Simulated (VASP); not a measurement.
Computed with rev-vdW-DF2, VASP's PBE PAW potentials (set 64) (plane waves; VASP).

A VASP calculation is set up with these files.

### POSCAR
```
Cs
1
   -2.9853355146     2.9853355146     2.9853355146
    2.9853355146    -2.9853355146     2.9853355146
    2.9853355146     2.9853355146    -2.9853355146
Cs
1
Direct
  0.0000000000   0.0000000000   0.0000000000
```

**KPOINTS**
```
k-points along high-symmetry lines
15
Line-mode
Reciprocal
  0.000000   0.000000   0.000000 ! GAMMA
  0.500000  -0.500000   0.500000 ! H

  0.500000  -0.500000   0.500000 ! H
 -0.000000   0.000000   0.500000 ! N

 -0.000000   0.000000   0.500000 ! N
  0.000000   0.000000   0.000000 ! GAMMA

  0.000000   0.000000   0.000000 ! GAMMA
  0.250000   0.250000   0.250000 ! P

  0.250000   0.250000   0.250000 ! P
  0.500000  -0.500000   0.500000 ! H

  0.250000   0.250000   0.250000 ! P
 -0.000000   0.000000   0.500000 ! N
```

**INCAR**
```
SYSTEM = Cs
PREC = Accurate
ENCUT = 520
EDIFF = 1E-7
NELM = 100
ALGO = Normal
LREAL = .FALSE.
LASPH = .TRUE.
ISMEAR = 0
SIGMA = 0.05
GGA = MK
PARAM1 = 0.1234568
PARAM2 = 0.7114
ZAB_VDW = -1.8867
LUSE_VDW = .TRUE.
AGGAC = 0.0
LMAXMIX = 4
LWAVE = .FALSE.
LCHARG = .FALSE.
LORBIT = 11
ICHARG = 11
```

POTCAR, in this order: Cs_sv (PBE.64 set). Program: vasp_std. Read from the step before: CHGCAR.

The run wrote:

File OUTCAR:
```
 ion  position               nearest neighbor table
   1  0.000  0.000  0.000-
  LATTYP: Found a body centered cubic cell.
 ALAT       =     5.9706710292
 Subroutine PRICEL returns:
 Original cell was already a primitive cell.
 Subroutine GETGRP returns: Found 48 space group operations
The static configuration has the point symmetry O_h .
The dynamic configuration has the point symmetry O_h .
 Subroutine INISYM returns: Found 48 space group operations
   k-points           NKPTS =     90   k-points in BZ     NKDIM =     90   number of bands    NBANDS=      8
   number of dos      NEDOS =    301   number of ions     NIONS =      1
   total plane-waves  NPLWV =  64000
   dimension x,y,z NGX =    40 NGY =   40 NGZ =   40
   dimension x,y,z NGXF=    80 NGYF=   80 NGZF=   80
   ions per type =               1
   PREC   = accura    normal or accurate (medium, high low for compatibility)
   ISTART =      0    job   : 0-new  1-cont  2-samecut
   ICHARG =     11    charge: 1-file 2-atom 10-const
   ISPIN  =      1    spin polarized calculation?
   LNONCOLLINEAR =      F non collinear calculations
   LSORBIT =      F    spin-orbit coupling
   INIWAV =      1    electr: 0-lowe 1-rand  2-diag
   ENCUT  =  520.0 eV  38.22 Ry    6.18 a.u.   9.61  9.61  9.61*2*pi/ulx,y,z
   NELM   =    100;   NELMIN=  2; NELMDL= -5     # of ELM steps
   EDIFF  = 0.1E-06   stopping-criterion for ELM
   LREAL  =      F    real-space projection
   NLSPLINE    = F    spline interpolate recip. space projectors
   LMAXMIX     =    4 max onsite mixed and CHGCAR
   VOSKOWN=      0    Vosko Wilk Nusair interpolation
   EDIFFG = 0.1E-05   stopping-criterion for IOM
   NSW    =      0    number of steps for IOM
   NBLOCK =      1;   KBLOCK =      1    inner block; outer block
   IBRION =     -1    ionic relax: 0-MD 1-quasi-New 2-CG
   NFREE  =      0    steps in history (QN), initial steepest desc. (CG)
   ISIF   =      2    stress and relaxation
   ISYM   =      2    0-nonsym 1-usesym 2-fastsym
   TEIN   =    0.0    initial temperature
   TEBEG  =    0.0;   TEEND  =   0.0 temperature during run
   SMASS  =  -3.00    Nose mass-parameter (am)
   PSTRESS=    0.0 pullay stress
   NELECT =       9.0000    total number of electrons
   EFERMI =   0.00;   METHOD = LEGACY
   ISMEAR =     0;   SIGMA  =   0.05  broadening in eV -4-tet -1-fermi 0-gaus
   IALGO  =     38    algorithm
   LDIAG  =      T    sub-space diagonalisation (order eigenvalues)
   IMIX   =      4    mixing-type and parameters
     AMIX     =   0.40;   BMIX     =  1.00
     AMIX_MAG =   1.60;   BMIX_MAG =  1.00
     AMIN     =   0.10
   GGA     = MK    functional components
   VOSKOWN =     0    Vosko Wilk Nusair interpolation
   LHFCALC =     F    Hartree Fock is set to
   LHFONE  =     F    Hartree Fock one center treatment
   AEXX    =    0.0000 exact exchange contribution
   LUSE_VDW   =     T    switch on vdW DFT
   IVDW    =     0    specifies the selected vdW correction
   LEPSILON=     F    determine dielectric tensor
   LRPA    =     F    only Hartree local field effects (RPA)
  energy-cutoff  :      520.00
  volume of cell :      106.42
      direct lattice vectors                 reciprocal lattice vectors
    -2.985335515  2.985335515  2.985335515     0.000000000  0.167485362  0.167485362
     2.985335515 -2.985335515  2.985335515     0.167485362  0.000000000  0.167485362
     2.985335515  2.985335515 -2.985335515     0.167485362  0.167485362  0.000000000
 k-point     1 :   0.0000 0.0000 0.0000  plane waves:    2899
 k-point     2 :   0.0357-0.0357 0.0357  plane waves:    2887
 k-point     3 :   0.0714-0.0714 0.0714  plane waves:    2879
 k-point     4 :   0.1071-0.1071 0.1071  plane waves:    2863
 k-point     5 :   0.1429-0.1429 0.1429  plane waves:    2875
 k-point     6 :   0.1786-0.1786 0.1786  plane waves:    2871
 k-point     7 :   0.2143-0.2143 0.2143  plane waves:    2859
 k-point     8 :   0.2500-0.2500 0.2500  plane waves:    2851
 k-point     9 :   0.2857-0.2857 0.2857  plane waves:    2875
 k-point    10 :   0.3214-0.3214 0.3214  plane waves:    2851
...
```

**OSZICAR**
```
       N       E                     dE             d eps       ncg     rms          rms(c)
DAV:   1     0.567798136884E+02    0.56780E+02   -0.30533E+03  1440   0.787E+02
DAV:   2     0.609811278911E+01   -0.50682E+02   -0.49651E+02  1952   0.123E+02
DAV:   3     0.159739293853E+01   -0.45007E+01   -0.45005E+01  1496   0.455E+01
DAV:   4     0.154294673462E+01   -0.54446E-01   -0.54446E-01  2632   0.607E+00
DAV:   5     0.154290845590E+01   -0.38279E-04   -0.38277E-04  1912   0.102E-01
DAV:   6     0.154290841437E+01   -0.41524E-07   -0.41554E-07  2592   0.343E-03
   1 F= 0.15429084E+01 E0= 0.15433730E+01  d E =-.929245E-03
```

File OUTCAR:
```
 val. band max:        0.7401538672   @ k =   0.3214  -0.3214   0.3214

 cond. band min:       0.7701071305   @ k =   0.0893   0.0893   0.4107



 k-point     1 :       0.0000    0.0000    0.0000
  band No.  band energies     occupation
      1     -23.2615      2.00000
      2      -9.9646      2.00000
      3      -9.9646      2.00000
      4      -9.9646      2.00000
      5      -1.1855      2.00000
      6       3.0681      0.00000
      7       3.0681      0.00000
      8       3.0681      0.00000

 k-point     2 :       0.0357   -0.0357    0.0357
  band No.  band energies     occupation
      1     -23.2612      2.00000
      2      -9.9678      2.00000
      3      -9.9661      2.00000
      4      -9.9661      2.00000
      5      -1.1545      2.00000
      6       3.0481      0.00000
      7       3.0481      0.00000
      8       3.0851      0.00000

 k-point     3 :       0.0714   -0.0714    0.0714
  band No.  band energies     occupation
      1     -23.2605      2.00000
      2      -9.9771      2.00000
      3      -9.9706      2.00000
      4      -9.9706      2.00000
      5      -1.0625      2.00000
      6       2.9960      0.00000
      7       2.9960      0.00000
      8       3.1359      0.00000

 k-point     4 :       0.1071   -0.1071    0.1071
  band No.  band energies     occupation
      1     -23.2594      2.00000
      2      -9.9913      2.00000
      3      -9.9778      2.00000
      4      -9.9778      2.00000
      5      -0.9127      2.00000
      6       2.9302      0.00000
      7       2.9303      0.00000
      8       3.2202      0.00000

 k-point     5 :       0.1429   -0.1429    0.1429
  band No.  band energies     occupation
      1     -23.2579      2.00000
      2     -10.0085      2.00000
      3      -9.9875      2.00000
      4      -9.9875      2.00000
      5      -0.7102      2.00000
      6       2.8703      0.00000
      7       2.8704      0.00000
      8       2.9965      0.00000
...
```

The density is held fixed in this step, so its total energy and stress have no physical meaning. Unless said otherwise, spin-orbit coupling is left out, though it shifts the bands of the heavy elements here.

Cs is a metal: the small split between "val. band max" and "cond. band min" is no band gap, but comes from the finite spacing of k-points along the path. The occupations also rest on a Fermi level found from these path points alone, not from a full mesh.

The crystal is Cs in the bcc structure. It was relaxed first, which changed the volume by -6 %.
